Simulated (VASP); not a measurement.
Input of a VASP 6.6.1 run:

File POSCAR:

```
Ga2PN
1.0
    3.5136474857      0.0000000000      0.0000000000
   -1.7568237429      3.0429079826      0.0000000000
    0.0000000000      0.0000000000      5.8368505508
N P Ga
1 1 2
Direct
    0.6666666667      0.3333333333     -0.0015350822
    0.3333333333      0.6666666667      0.4958318141
    0.6666666667      0.3333333333      0.6632244454
    0.3333333333      0.6666666667      0.0924788227
```

Contents of INCAR.step1:

```
PREC = Accurate
ENCUT = 520
EDIFF = 1E-5
ISMEAR = -1
SIGMA = 0.02
LREAL = False
LASPH = True
NELM = 100
ALGO = Normal
ISIF = 2
LWAVE = True
LCHARG = False
GGA = PE
NBANDS = 26
```

Contents of INCAR.step2:

```
PREC = Accurate
ENCUT = 520
EDIFF = 1E-7
ISMEAR = -1
SIGMA = 0.02
LREAL = False
LASPH = True
NELM = 100
ALGO = Normal
ISIF = 2
LWAVE = False
LCHARG = False
GGA = PE
LHFCALC = True
HFSCREEN = 0.2079
PRECFOCK = Normal
ISTART = 1
NBANDS = 26
```

The input KPOINTS:

```
Automatic mesh
0
Gamma
  6 6 2
```

Potentials or basis: VASP PAW PBE potentials, release 64 (N, P, Ga_d).

The run is started by

```console
$ cat potpaw_PBE.64/N/POTCAR potpaw_PBE.64/P/POTCAR potpaw_PBE.64/Ga_d/POTCAR > POTCAR
$ cp INCAR.step1 INCAR
$ mpirun -np 1 vasp_std > vasp.out
$ cp INCAR.step2 INCAR
$ mpirun -np 1 vasp_std > vasp.out
```

Problem. What does it give for the largest force?

Solution. 0.097 eV/Å.

Problem. What does it give for the band gap on the k mesh?

Solution. None (metal or under the smearing width).

Problem. What does it give for the pressure?

Solution. 0.2 GPa.

Stress tensor (GPa, compression positive):
```
0.27 0.00 0.00
0.00 0.27 0.00
0.00 0.00 0.16
```

Caveat: the k mesh is coarse (spacing up to 0.54 Å⁻¹), so the values aren't converged, least of all with exact exchange; the PAW data sets were made with another functional, which shifts forces and pressure a little.

Cost: the HSE06 single point behind this (4 atoms in its input) took 42 min on one MPI rank of AMD EPYC 9R45 (Zen 5). The host was shared with other jobs.
